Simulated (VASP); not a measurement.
Given:

```
AuCu3
1.0
    3.77750     0.00000     0.00000
    0.00000     3.77750     0.00000
    0.00000     0.00000     3.77750
Cu Au
3 1
Cartesian
  0.00000   1.88875   1.88875
  1.88875   0.00000   1.88875
  1.88875   1.88875   0.00000
  0.00000   0.00000   0.00000
```

Level of theory: PBE GGA, VASP's PBE PAW potentials (set 64) (plane waves; VASP). Run with 480 eV cut-off, 8×8×8 Γ-centred mesh, first-order Methfessel-Paxton smearing of 0.10 eV, potentials Cu Au.

Each relaxation starts from this cell; other phases were not tried.

Problem. The cell is relaxed at 10 GPa. What happens?

Solution. The volume per atom goes from 13.48 to 12.74 Å³ (-5.4 %), and the cell becomes a = 3.708 Å, b = 3.708 Å, c = 3.708 Å, α = 90.00°, β = 90.00°, γ = 90.00°, space group Pm-3m.

Problem. The cell is relaxed at 20 GPa. What happens?

Solution. The volume per atom goes from 13.48 to 12.15 Å³ (-9.8 %), and the cell becomes a = b = c = 3.6498 Å, α = β = γ = 90.00°, space group Pm-3m.

Failed runs are left out, and for metals the shear rows, which the mesh's noise covers.

The compound is Cu3Au in the L1_2 structure.
